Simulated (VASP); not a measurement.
All values below come from PBE GGA, VASP's PBE PAW potentials (set 64) (plane waves; VASP).

VASP input:

**INCAR**
```
SIGMA = 0.1
NSW = 1   ! most ionic steps
LREAL = .FALSE.   ! projection in real space or not
ALGO = Normal   ! blocked Davidson
LMAXMIX = 6   ! l cut-off of mixed one-centre charges
EDIFF = 1E-7   ! SCF stop (eV)
ISMEAR = 1   ! Methfessel-Paxton
LCHARG = .FALSE.
LASPH = .TRUE.   ! aspherical one-centre terms
PREC = Accurate
POTIM = 0.015
GGA = PE   ! PBE
NFREE = 2
ENCUT = 400   ! plane-wave cut-off (eV)
ISIF = 2
NELM = 100
IBRION = 6
LWAVE = .FALSE.
SYSTEM = Ta
```

**POSCAR**
```
Ta
11.7244770
 -0.5773502795   0.5773502795   0.5773502795
  0.5773502795  -0.5773502795   0.5773502795
  0.5773502795   0.5773502795  -0.5773502795
Ta
64
Cart
  0.0000000000   0.0000000000   0.0000000000
  0.1443375699   0.1443375699  -0.1443375699
  0.2886751398   0.2886751398  -0.2886751398
  0.4330127096   0.4330127096  -0.4330127096
  0.1443375699  -0.1443375699   0.1443375699
  0.2886751398   0.0000000000   0.0000000000
  0.4330127096   0.1443375699  -0.1443375699
  0.5773502795   0.2886751398  -0.2886751398
  0.2886751398  -0.2886751398   0.2886751398
  0.4330127096  -0.1443375699   0.1443375699
  0.5773502795   0.0000000000   0.0000000000
  0.7216878494   0.1443375699  -0.1443375699
  0.4330127096  -0.4330127096   0.4330127096
  0.5773502795  -0.2886751398   0.2886751398
  0.7216878494  -0.1443375699   0.1443375699
  0.8660254193  -0.0000000000   0.0000000000
 -0.1443375699   0.1443375699   0.1443375699
  0.0000000000   0.2886751398   0.0000000000
  0.1443375699   0.4330127096  -0.1443375699
  0.2886751398   0.5773502795  -0.2886751398
  0.0000000000   0.0000000000   0.2886751398
  0.1443375699   0.1443375699   0.1443375699
  0.2886751398   0.2886751398   0.0000000000
  0.4330127096   0.4330127096  -0.1443375699
  0.1443375699  -0.1443375699   0.4330127096
  0.2886751398   0.0000000000   0.2886751398
  0.4330127096   0.1443375699   0.1443375699
  0.5773502795   0.2886751398   0.0000000000
  0.2886751398  -0.2886751398   0.5773502795
  0.4330127096  -0.1443375699   0.4330127096
  0.5773502795   0.0000000000   0.2886751398
  0.7216878494   0.1443375699   0.1443375699
 -0.2886751398   0.2886751398   0.2886751398
 -0.1443375699   0.4330127096   0.1443375699
  0.0000000000   0.5773502795   0.0000000000
  0.1443375699   0.7216878494  -0.1443375699
 -0.1443375699   0.1443375699   0.4330127096
  0.0000000000   0.2886751398   0.2886751398
  0.1443375699   0.4330127096   0.1443375699
  0.2886751398   0.5773502795   0.0000000000
  0.0000000000   0.0000000000   0.5773502795
  0.1443375699   0.1443375699   0.4330127096
  0.2886751398   0.2886751398   0.2886751398
  0.4330127096   0.4330127096   0.1443375699
  0.1443375699  -0.1443375699   0.7216878494
  0.2886751398   0.0000000000   0.5773502795
  0.4330127096   0.1443375699   0.4330127096
  0.5773502795   0.2886751398   0.2886751398
 -0.4330127096   0.4330127096   0.4330127096
 -0.2886751398   0.5773502795   0.2886751398
 -0.1443375699   0.7216878494   0.1443375699
 -0.0000000000   0.8660254193   0.0000000000
 -0.2886751398   0.2886751398   0.5773502795
 -0.1443375699   0.4330127096   0.4330127096
 -0.0000000000   0.5773502795   0.2886751398
  0.1443375699   0.7216878494   0.1443375699
 -0.1443375699   0.1443375699   0.7216878494
 -0.0000000000   0.2886751398   0.5773502795
  0.1443375699   0.4330127096   0.4330127096
  0.2886751398   0.5773502795   0.2886751398
 -0.0000000000   0.0000000000   0.8660254193
  0.1443375699   0.1443375699   0.7216878494
  0.2886751398   0.2886751398   0.5773502795
  0.4330127096   0.4330127096   0.4330127096
```

**KPOINTS**
```
Automatic mesh
0
Gamma
  3 3 3
```

POTCAR, in this order: Ta_pv (PBE.64 set). Program: vasp_std.

The resulting files:

OUTCAR:
```
 ion  position               nearest neighbor table
   1  0.000  0.000  0.000-   2 2.93   4 2.93   5 2.93  13 2.93  17 2.93  22 2.93  49 2.93  64 2.93
                            21 3.38  16 3.38   6 3.38  52 3.38  61 3.38  18 3.38
   2  0.000  0.000  0.250-   1 2.93   3 2.93   6 2.93  14 2.93  18 2.93  23 2.93  50 2.93  61 2.93
                            22 3.38   7 3.38  49 3.38  13 3.38  19 3.38  62 3.38
   3  0.000  0.000  0.500-   2 2.93   4 2.93   7 2.93  15 2.93  19 2.93  24 2.93  51 2.93  62 2.93
                            23 3.38   8 3.38  50 3.38  14 3.38  20 3.38  63 3.38
   4  0.000  0.000  0.750-   1 2.93   3 2.93   8 2.93  16 2.93  20 2.93  21 2.93  52 2.93  63 2.93
                             5 3.38  24 3.38  51 3.38  17 3.38  15 3.38  64 3.38
   5  0.000  0.250  0.000-   1 2.93   6 2.93   8 2.93   9 2.93  21 2.93  26 2.93  52 2.93  53 2.93
                            25 3.38  10 3.38  49 3.38   4 3.38  22 3.38  56 3.38
   6  0.000  0.250  0.250-   2 2.93   5 2.93   7 2.93  10 2.93  22 2.93  27 2.93  49 2.93  54 2.93
                            26 3.38  11 3.38   1 3.38  50 3.38  53 3.38  23 3.38
   7  0.000  0.250  0.500-   3 2.93   6 2.93   8 2.93  11 2.93  23 2.93  28 2.93  50 2.93  55 2.93
                            27 3.38  12 3.38   2 3.38  51 3.38  54 3.38  24 3.38
   8  0.000  0.250  0.750-   4 2.93   5 2.93   7 2.93  12 2.93  24 2.93  25 2.93  51 2.93  56 2.93
                             3 3.38  28 3.38  21 3.38  52 3.38  55 3.38   9 3.38
   9  0.000  0.500  0.000-   5 2.93  10 2.93  12 2.93  13 2.93  25 2.93  30 2.93  56 2.93  57 2.93
                            29 3.38  14 3.38  53 3.38   8 3.38  26 3.38  60 3.38
  10  0.000  0.500  0.250-   6 2.93   9 2.93  11 2.93  14 2.93  26 2.93  31 2.93  53 2.93  58 2.93
                            30 3.38  15 3.38   5 3.38  54 3.38  57 3.38  27 3.38
  11  0.000  0.500  0.500-   7 2.93  10 2.93  12 2.93  15 2.93  27 2.93  32 2.93  54 2.93  59 2.93
                            31 3.38  16 3.38   6 3.38  55 3.38  58 3.38  28 3.38
  12  0.000  0.500  0.750-   8 2.93   9 2.93  11 2.93  16 2.93  28 2.93  29 2.93  55 2.93  60 2.93
                             7 3.38  32 3.38  25 3.38  56 3.38  59 3.38  13 3.38
  13  0.000  0.750  0.000-   1 2.93   9 2.93  14 2.93  16 2.93  18 2.93  29 2.93  60 2.93  61 2.93
                            12 3.38  30 3.38  57 3.38  17 3.38   2 3.38  64 3.38
  14  0.000  0.750  0.250-   2 2.93  10 2.93  13 2.93  15 2.93  19 2.93  30 2.93  57 2.93  62 2.93
                             3 3.38  31 3.38  18 3.38  58 3.38  61 3.38   9 3.38
  15  0.000  0.750  0.500-   3 2.93  11 2.93  14 2.93  16 2.93  20 2.93  31 2.93  58 2.93  63 2.93
                             4 3.38  32 3.38  19 3.38  59 3.38  62 3.38  10 3.38
  16  0.000  0.750  0.750-   4 2.93  12 2.93  13 2.93  15 2.93  17 2.93  32 2.93  59 2.93  64 2.93
                            29 3.38   1 3.38  11 3.38  60 3.38  63 3.38  20 3.38
  17  0.250  0.000  0.000-   1 2.93  16 2.93  18 2.93  20 2.93  21 2.93  29 2.93  33 2.93  38 2.93
                             4 3.38  32 3.38  13 3.38  34 3.38  37 3.38  22 3.38
  18  0.250  0.000  0.250-   2 2.93  13 2.93  17 2.93  19 2.93  22 2.93  30 2.93  34 2.93  39 2.93
                            29 3.38  14 3.38   1 3.38  35 3.38  38 3.38  23 3.38
  19  0.250  0.000  0.500-   3 2.93  14 2.93  18 2.93  20 2.93  23 2.93  31 2.93  35 2.93  40 2.93
                            30 3.38  15 3.38   2 3.38  36 3.38  39 3.38  24 3.38
  20  0.250  0.000  0.750-   4 2.93  15 2.93  17 2.93  19 2.93  24 2.93  32 2.93  36 2.93  37 2.93
...
```

**OSZICAR**
```
       N       E                     dE             d eps       ncg     rms          rms(c)
DAV:   1     0.704323707730E+04    0.70432E+04   -0.33398E+05  3408   0.144E+03
DAV:   2    -0.324409891033E+03   -0.73676E+04   -0.71557E+04  3472   0.477E+02
DAV:   3    -0.764671460305E+03   -0.44026E+03   -0.41058E+03  4272   0.976E+01
DAV:   4    -0.785646371351E+03   -0.20975E+02   -0.19677E+02  3960   0.166E+01
DAV:   5    -0.786610910966E+03   -0.96454E+00   -0.95504E+00  4392   0.301E+00    0.949E+01
DAV:   6    -0.760143802337E+03    0.26467E+02   -0.34374E+01  3696   0.114E+01    0.448E+01
DAV:   7    -0.752974541990E+03    0.71693E+01   -0.25985E+01  3808   0.941E+00    0.308E+00
DAV:   8    -0.752927396900E+03    0.47145E-01   -0.65096E-01  4040   0.145E+00    0.866E-01
DAV:   9    -0.752926251983E+03    0.11449E-02   -0.26805E-02  3928   0.273E-01    0.237E-01
DAV:  10    -0.752925785937E+03    0.46605E-03   -0.18383E-03  4216   0.768E-02    0.586E-02
DAV:  11    -0.752925777469E+03    0.84687E-05   -0.54001E-05  4024   0.138E-02    0.778E-03
DAV:  12    -0.752925768843E+03    0.86253E-05   -0.27267E-06  4120   0.312E-03    0.448E-03
DAV:  13    -0.752925772524E+03   -0.36810E-05   -0.13535E-07  2352   0.788E-04    0.249E-04
DAV:  14    -0.752925772464E+03    0.60681E-07   -0.19219E-08  2152   0.275E-04
   1 F= -.75292577E+03 E0= -.75289777E+03  d E =-.840206E-01
 Found     1 degrees of freedom:
       N       E                     dE             d eps       ncg     rms          rms(c)
DAV:   1    -0.752920348421E+03    0.54241E-02   -0.96055E-01  5232   0.191E+00    0.162E-01
DAV:   2    -0.752925484437E+03   -0.51360E-02   -0.56559E-02  5352   0.471E-01    0.105E-01
DAV:   3    -0.752925296298E+03    0.18814E-03   -0.26219E-03  6264   0.142E-01    0.742E-02
DAV:   4    -0.752925240552E+03    0.55746E-04   -0.39709E-04  5832   0.540E-02    0.410E-02
DAV:   5    -0.752925234124E+03    0.64277E-05   -0.12157E-04  6040   0.294E-02    0.230E-02
DAV:   6    -0.752925233846E+03    0.27823E-06   -0.31859E-05  6032   0.150E-02    0.111E-02
DAV:   7    -0.752925233373E+03    0.47252E-06   -0.10093E-05  6320   0.900E-03    0.555E-03
DAV:   8    -0.752925233170E+03    0.20333E-06   -0.23271E-06  6280   0.414E-03    0.176E-03
DAV:   9    -0.752925233123E+03    0.47090E-07   -0.54576E-07  4992   0.208E-03
   2 F= -.75292523E+03 E0= -.75289726E+03  d E =-.839191E-01
       N       E                     dE             d eps       ncg     rms          rms(c)
DAV:   1    -0.752910122518E+03    0.15111E-01   -0.29897E+00  5114   0.301E+00    0.307E-01
DAV:   2    -0.752926365651E+03   -0.16243E-01   -0.17932E-01  5326   0.848E-01    0.208E-01
DAV:   3    -0.752925415840E+03    0.94981E-03   -0.92059E-03  6200   0.276E-01    0.142E-01
DAV:   4    -0.752925278591E+03    0.13725E-03   -0.16648E-03  6056   0.107E-01    0.806E-02
DAV:   5    -0.752925235748E+03    0.42843E-04   -0.48623E-04  6104   0.610E-02    0.406E-02
DAV:   6    -0.752925236789E+03   -0.10414E-05   -0.11548E-04  6136   0.275E-02    0.208E-02
DAV:   7    -0.752925233521E+03    0.32688E-05   -0.36697E-05  6248   0.175E-02    0.969E-03
DAV:   8    -0.752925233410E+03    0.11025E-06   -0.73424E-06  6184   0.722E-03    0.368E-03
DAV:   9    -0.752925233164E+03    0.24649E-06   -0.19054E-06  6320   0.416E-03    0.212E-03
DAV:  10    -0.752925233132E+03    0.31534E-07   -0.54128E-07  4848   0.208E-03
   3 F= -.75292523E+03 E0= -.75289726E+03  d E =-.839191E-01
```

File OUTCAR:
```
------------------------ aborting loop because EDIFF is reached ----------------------------------------
  FORCE on cell =-STRESS in cart. coord.  units (eV):
  Direction    XX          YY          ZZ          XY          YZ          ZX
  --------------------------------------------------------------------------------------
  Total      -78.8109918    -78.8078509    -78.8078509      0.0000000      0.0000000      0.0000000
  in kB     -101.7744597   -101.7704037   -101.7704037      0.0000000      0.0000000      0.0000000
  external PRESSURE =    -101.7717557 kB  Pullay stress =       0.0000000 kB
  volume of cell :     1240.68
      direct lattice vectors                 reciprocal lattice vectors
    -6.769130073  6.769130073  6.769130073     0.000000000  0.073864735  0.073864735
     6.769130073 -6.769130073  6.769130073     0.073864735  0.000000000  0.073864735
     6.769130073  6.769130073 -6.769130073     0.073864735  0.073864735  0.000000000
 POSITION                                       TOTAL-FORCE (eV/Angst)
 -----------------------------------------------------------------------------------
     -0.01500      0.00000      0.00000         0.072388      0.000000      0.000000
      1.69228      1.69228     -1.69228        -0.007232     -0.002160      0.002160
      3.38457      3.38457     -3.38457        -0.000347      0.000013     -0.000013
      5.07685      5.07685     -5.07685        -0.007653     -0.003129      0.003129
      1.69228     -1.69228      1.69228        -0.007232      0.002160     -0.002160
      3.38457      0.00000      0.00000         0.009868      0.000000      0.000000
      5.07685      1.69228     -1.69228        -0.007265     -0.000600      0.000600
      6.76913      3.38457     -3.38457         0.007830     -0.000023      0.000023
      3.38457     -3.38457      3.38457        -0.000347     -0.000013      0.000013
      5.07685     -1.69228      1.69228        -0.007265      0.000600     -0.000600
      6.76913      0.00000      0.00000         0.016208      0.000000      0.000000
      8.46141      1.69228     -1.69228        -0.007394      0.000632     -0.000632
      5.07685     -5.07685      5.07685        -0.007653      0.003129     -0.003129
      6.76913     -3.38457      3.38457         0.007830      0.000023     -0.000023
      8.46141     -1.69228      1.69228        -0.007394     -0.000632      0.000632
     10.15370      0.00000      0.00000         0.009306      0.000000      0.000000
     -1.69228      1.69228      1.69228        -0.007653      0.003129      0.003129
      0.00000      3.38457      0.00000        -0.001510      0.000093      0.000000
      1.69228      5.07685     -1.69228         0.000734     -0.000547     -0.001289
      3.38457      6.76913     -3.38457        -0.003666     -0.000000      0.004015
      0.00000      0.00000      3.38457        -0.001510     -0.000000      0.000093
      1.69228      1.69228      1.69228        -0.007232     -0.002160     -0.002160
      3.38457      3.38457      0.00000        -0.003481     -0.003736      0.000000
      5.07685      5.07685     -1.69228         0.000722      0.001312      0.000694
      1.69228     -1.69228      5.07685         0.000734     -0.001289     -0.000547
      3.38457      0.00000      3.38457        -0.003481     -0.000000     -0.003736
      5.07685      1.69228      1.69228        -0.007265     -0.000600     -0.000600
      6.76913      3.38457      0.00000         0.001354      0.000021      0.000000
      3.38457     -3.38457      6.76913        -0.003666      0.004015     -0.000000
      5.07685     -1.69228      5.07685         0.000722      0.000694      0.001312
      6.76913     -0.00000      3.38457         0.001354      0.000000      0.000021
      8.46141      1.69228      1.69228        -0.007394      0.000632      0.000632
     -3.38457      3.38457      3.38457        -0.000347     -0.000013     -0.000013
     -1.69228      5.07685      1.69228         0.000722      0.000694     -0.001312
      0.00000      6.76913      0.00000         0.000173      0.000000      0.000000
      1.69228      8.46141     -1.69228         0.000734      0.000547     -0.001289
     -1.69228      1.69228      5.07685         0.000722     -0.001312      0.000694
      0.00000      3.38457      3.38457         0.007830      0.000023      0.000023
      1.69228      5.07685      1.69228         0.000734     -0.000547      0.001289
      3.38457      6.76913      0.00000        -0.001156      0.000000      0.000000
      0.00000      0.00000      6.76913         0.000173      0.000000      0.000000
      1.69228      1.69228      5.07685         0.000734      0.001289     -0.000547
      3.38457      3.38457      3.38457        -0.000347      0.000013      0.000013
      5.07685      5.07685      1.69228         0.000722      0.001312     -0.000694
      1.69228     -1.69228      8.46141         0.000734     -0.001289      0.000547
      3.38457     -0.00000      6.76913        -0.001156      0.000000      0.000000
      5.07685      1.69228      5.07685         0.000722     -0.000694      0.001312
      6.76913      3.38457      3.38457         0.007830     -0.000023     -0.000023
     -5.07685      5.07685      5.07685        -0.007232      0.002160      0.002160
     -3.38457      6.76913      3.38457        -0.003481      0.000000      0.003736
     -1.69228      8.46141      1.69228         0.000722     -0.000694     -0.001312
      0.00000     10.15370      0.00000        -0.001510     -0.000093      0.000000
     -3.38457      3.38457      6.76913        -0.003481      0.003736      0.000000
     -1.69228      5.07685      5.07685        -0.007265      0.000600      0.000600
     -0.00000      6.76913      3.38457         0.001354      0.000000     -0.000021
      1.69228      8.46141      1.69228         0.000734      0.000547      0.001289
     -1.69228      1.69228      8.46141         0.000722     -0.001312     -0.000694
     -0.00000      3.38457      6.76913         0.001354     -0.000021      0.000000
      1.69228      5.07685      5.07685        -0.007394     -0.000632     -0.000632
      3.38457      6.76913      3.38457        -0.003666      0.000000     -0.004015
      0.00000      0.00000     10.15370        -0.001510      0.000000     -0.000093
      1.69228      1.69228      8.46141         0.000734      0.001289      0.000547
      3.38457      3.38457      6.76913        -0.003666     -0.004015      0.000000
      5.07685      5.07685      5.07685        -0.007653     -0.003129     -0.003129
 -----------------------------------------------------------------------------------
    total drift:                               -0.000033      0.000000      0.000000
  FREE ENERGIE OF THE ION-ELECTRON SYSTEM (eV)
  ---------------------------------------------------
  free  energy   TOTEN  =      -752.9252331323 eV

  energy  without entropy=     -752.8413139828  energy(sigma->0) =     -752.89726008
```
(Selected blocks of OUTCAR.)

The cell is a 4×4×4 supercell of bcc Ta, held at 1.06 times its equilibrium volume for a series of phonons against volume, hence the large negative pressure.
